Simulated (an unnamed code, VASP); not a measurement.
# SnO2: VASP beside the unnamed code, part 3 of 3

Wanted: the spread between two codes on one cell, functional and k mesh. The cell is taken from a series of runs on this material, whose earlier steps may have relaxed, scaled, displaced or heated it; both programs get it as it stands.

VASP 6.6.1 and the unnamed code.

So far: Set-up; VASP: zone-centre phonons, PBE, pair 1; the unnamed code: zone-centre phonons, PBE, pair 1; Comparison; VASP: zone-centre phonons, PBE, pair 2; the unnamed code: zone-centre phonons, PBE, pair 2.

**8. VASP: zone-centre phonons, PBE, pair 3**

Level of this step: PBE; plane waves and PAW (Sn_d, O) (VASP).

Second derivatives magnify differences that forces hide, and they need a tight electronic threshold.

The input, INCAR:

```
SYSTEM = SnO2
PREC = Accurate
ENCUT = 600
EDIFF = 1E-08
NELM = 120
ISMEAR = 0
SIGMA = 0.01
LREAL = .FALSE.
ALGO = Normal
GGA = PE
NBANDS = 19
LORBIT = 11
LWAVE = .FALSE.
LCHARG = .FALSE.
ISIF = 2
IBRION = 8
LASPH = .TRUE.
GGA_COMPAT = .FALSE.
EFERMI = MIDGAP
NELMDL = -8
KPAR = 2
```

The input, POSCAR:

```
SnO2
1.0
    3.1950042412      0.0000000000      0.0000000000
   -1.5975021206      2.7949038768      0.0000000000
    0.0000000000      0.0000000000     28.3080000000
Sn O
1 2
Direct
    0.0000000000      0.0000000000      0.3532570298
    0.3332428465      0.6664856930      0.3892442184
    0.6667571535      0.3335143070      0.3172698412
```

The input, KPOINTS:

```
Automatic mesh
0
Gamma
9 9 1
0 0 0
```

Potentials, in the order of the species: Sn_d and O (PBE family, release 64).

The run is started by

```
$ mpirun -np 2 vasp_std
```

Numbers of over 12 decimals in the logs are rounded to 6 here.

Output:

```text
[... set-up lines as in an earlier step ...]
 entering main loop
       N       E                     dE             d eps       ncg     rms          rms(c)
DAV:   1     0.246931647750E+03    0.24693E+03   -0.12329E+04  1078   0.124E+03
DAV:   2     0.175828023021E+02   -0.22935E+03   -0.21995E+03  1281   0.281E+02
DAV:   3    -0.202118205234E+02   -0.37795E+02   -0.37184E+02  1292   0.134E+02
DAV:   4    -0.211496175027E+02   -0.93780E+00   -0.93700E+00  1255   0.241E+01
[...]
DAV:  25    -0.181816165003E+02   -0.96597E-07   -0.67685E-10  1039   0.147E-04    0.810E-06
DAV:  26    -0.181816165163E+02   -0.16046E-07    0.75808E-11  1129   0.680E-05    0.121E-05
DAV:  27    -0.181816165223E+02   -0.59990E-08    0.93449E-11   902   0.549E-05
   1 F= -.18181617E+02 E0= -.18181617E+02  d E =0.000000E+00
 Linear response reoptimize wavefunctions to high precision
DAV:   1    -0.181816165290E+02   -0.66725E-08    0.11425E-10   893   0.346E-05
DAV:   2    -0.181816165290E+02   -0.16371E-10    0.12691E-10  1096   0.140E-05
 Linear response DOF=           6
 Linear response progress:
[...]
RMM:  11    -0.359222762664E+00   -0.36258E-06    0.14353E-08  2006   0.132E-04    0.562E-06
RMM:  12    -0.359222820714E+00   -0.58050E-07    0.99190E-09  2045   0.796E-05    0.276E-06
RMM:  13    -0.359222815119E+00    0.55944E-08   -0.43473E-08  1932   0.622E-05    0.109E-06
 first order change of Fermi-energy  -0.91859E-01
 force on displaced ion       2 direction 2 :  -0.000  -8.943   0.184
 Linear response progress:
  Degree of freedom:   6/  6
       N       E                     dE             d eps       ncg     rms          rms(c)
RMM:   1    -0.409803138651E+00   -0.40980E+00    0.21328E-01  2000   0.417E+00
RMM:   2    -0.396993720418E+00    0.12809E-01   -0.13912E-02  1679   0.101E+00    0.192E-01
RMM:   3    -0.397860238234E+00   -0.86652E-03   -0.22468E-03  1839   0.323E-01    0.820E-02
RMM:   4    -0.398508656642E+00   -0.64842E-03   -0.33666E-04  1821   0.131E-01    0.392E-02
[...]
RMM:  23    -0.398668793818E+00    0.40995E-08   -0.20407E-07  1946   0.670E-05    0.241E-07
RMM:  24    -0.398668794907E+00   -0.10893E-08   -0.20377E-07  1862   0.661E-05    0.150E-07
RMM:  25    -0.398668794368E+00    0.53940E-09   -0.22594E-07  1884   0.660E-05    0.781E-08
 first order change of Fermi-energy  -0.18553E+01
 force on displaced ion       2 direction 3 :   0.000   0.179 -13.236
 Linear response finished
```

OUTCAR, selected parts (step 8):

```text
  Total        0.9078641      0.3779076      0.0281988      0.0000000     -0.0042194      0.0000000
  in kB        5.7541866      2.3952380      0.1787286      0.0000000     -0.0267430      0.0000000
  external PRESSURE =       2.7760511 kB  Pullay stress =       0.0000000 kB

 POSITION                                       TOTAL-FORCE (eV/Angst)
 -----------------------------------------------------------------------------------
      0.00000      0.00000     10.00000         0.000000      0.000000     -0.000000
      0.00000      1.86276     11.01873         0.000000     -0.002171      0.056326
      1.59750      0.93214      8.98127        -0.000000      0.002171     -0.056326
 -----------------------------------------------------------------------------------
    total drift:                                0.000000     -0.000001      0.000077

[... 1 part as in an earlier step ...]

[... 1 further part left out ...]
```

**9. The unnamed code: zone-centre phonons, PBE, pair 3**

The same cell, functional and mesh now go to the unnamed code, which takes its cutoff from its data sets.

The cell is taken from a series of runs on this material, whose earlier steps may have relaxed, scaled, displaced or heated it; both programs get it as it stands.

The input, input.yaml:

```yaml
crystal:
  lattice:
    - [3.1950042412, 0.0, 0.0]
    - [-1.5975021206, 2.7949038768, 0.0]
    - [0.0, 0.0, 28.308]
  atoms:
    - { symbol: Sn, position: [0.0, 0.0, 0.3532570298] }
    - { symbol: O, position: [0.3332428465, 0.666485693, 0.3892442184] }
    - { symbol: O, position: [0.6667571535, 0.333514307, 0.3172698412] }
  periodic: [true, true, false]
kpoints:
  mp_grid: { grid: [9, 9, 1] }
hamiltonian:
  xc: pbe
  pseudopotentials: { kind: paw, paw: { folder: soft_1 } }
scf:
  occupations: { method: fixed }
output:
  eigenvalues: true
phonons:
  method: dfpt
```

The run is started by

```
$ dft run input.yaml --threads 4 --pin off --max-ram 16384MiB --backend cpu --events-out ev --progress --plain --runs-dir out
```

Output:

```text
[...]
Crystal: 3 atoms, lattice volume = 252.783 Å³
Basis set: ecut = 420 eV, 5003 PW (Γ), exchange–correlation on 48×48×384 points (8 copies of the dense FFT grid, shifted against one another)
Bands: 17, of which v1, the nominal top of the filled ones, is band 13 counted from 1 (12 counted from 0)
Symmetry: 4 space group operations
[...]
k-point 2: bands = [... 9 lower, -10.3101, -9.6063, -8.7826, -8.5519, -3.9706, -1.2857, 0.3767, 0.7733]
  k-point 24: bands = [... 9 lower, -11.2465, -9.9673, -8.9075, -8.3806, -2.6206, 0.3401, 0.6467, 2.5130]
[...]
ASR residual: 7.150e-5 → 0.000e0 eV/Å²; symmetrization residual: 8.227e-6 eV/Å²
[...]
ASR residual per site (eV/Å²): 4.37e-5 7.12e-5 7.15e-5
  Γ frequencies (cm⁻¹): 0.00 0.00 0.00 380.92 391.84 428.52 433.67 478.72 531.19
[...]
[key lines of the parts left out:]
SCF converged after 10 iterations
Free energy (F): -7158.610418 eV
Fermi energy:    -8.370939 eV
```

Run time: 29 s. Hardware: 4 threads of Arm Neoverse V2, shared host; peak memory 0.8 GiB.

**10. Side by side**

The two programs side by side:

```csv
quantity,unnamed code,VASP,difference
optical mode 1 (cm⁻¹),380.9,385.9,-1.29 %
optical mode 2 (cm⁻¹),391.8,396.9,-1.28 %
optical mode 3 (cm⁻¹),428.5,431.7,-0.73 %
optical mode 4 (cm⁻¹),433.7,437.1,-0.80 %
optical mode 5 (cm⁻¹),478.7,479.3,-0.12 %
optical mode 6 (cm⁻¹),531.2,529.0,+0.41 %
```

Modes are paired by rising frequency, not by their patterns, so a pair may set unlike modes beside each other; they are those without the splitting of longitudinal modes. Where the cell holds vacuum, a pressure given here is an average over it and none of the material.

**11. Summary of results**

| Quantity | Value |
| --- | --- |
| r.m.s. difference of the optical zone-centre modes, each program's sorted by frequency (zone-centre phonons, PBE, pair 1) | 3.7 cm⁻¹ |
| difference in optical mode 1 (zone-centre phonons, PBE, pair 1) | -1.3 % |
| r.m.s. difference of the optical zone-centre modes, each program's sorted by frequency (zone-centre phonons, PBE, pair 2) | 3.6 cm⁻¹ |
| difference in optical mode 1 (zone-centre phonons, PBE, pair 2) | -1.3 % |
| r.m.s. difference of the optical zone-centre modes, each program's sorted by frequency (zone-centre phonons, PBE, pair 3) | 3.6 cm⁻¹ |
| difference in optical mode 1 (zone-centre phonons, PBE, pair 3) | -1.3 % |

The r.m.s. difference of the optical zone-centre modes, each program's sorted by frequency is 3.7 cm⁻¹ (zone-centre phonons, PBE, pair 1). Among the rows given in per cent, the largest difference of the zone-centre phonons, PBE, pair 1 pair is in optical mode 1, -1.3 %. Among the rows given in per cent, the largest difference of the zone-centre phonons, PBE, pair 2 pair is in optical mode 1, -1.3 %. Among the rows given in per cent, the largest difference of the zone-centre phonons, PBE, pair 3 pair is in optical mode 1, -1.3 %. 1 further pair of this series is not shown here. Such differences can come from data sets, numerical settings and the points named under the comparisons, not from the functional's error against experiment.

[Lines on the potential files, build, host, timing and source positions are cut from VASP's logs without a mark.]

[Logs are printed without paths, hosts, clocks, repeated set-up lines and the standing remarks that a program may print on its own settings, such as how far it seeks lower states.]

[Hosts, paths, dates, database ids (printed as entryN), source tags and the programs' standing remarks are cut or masked in the printed files.]

[VASP runs that did not converge can be left out without a line of their own.]
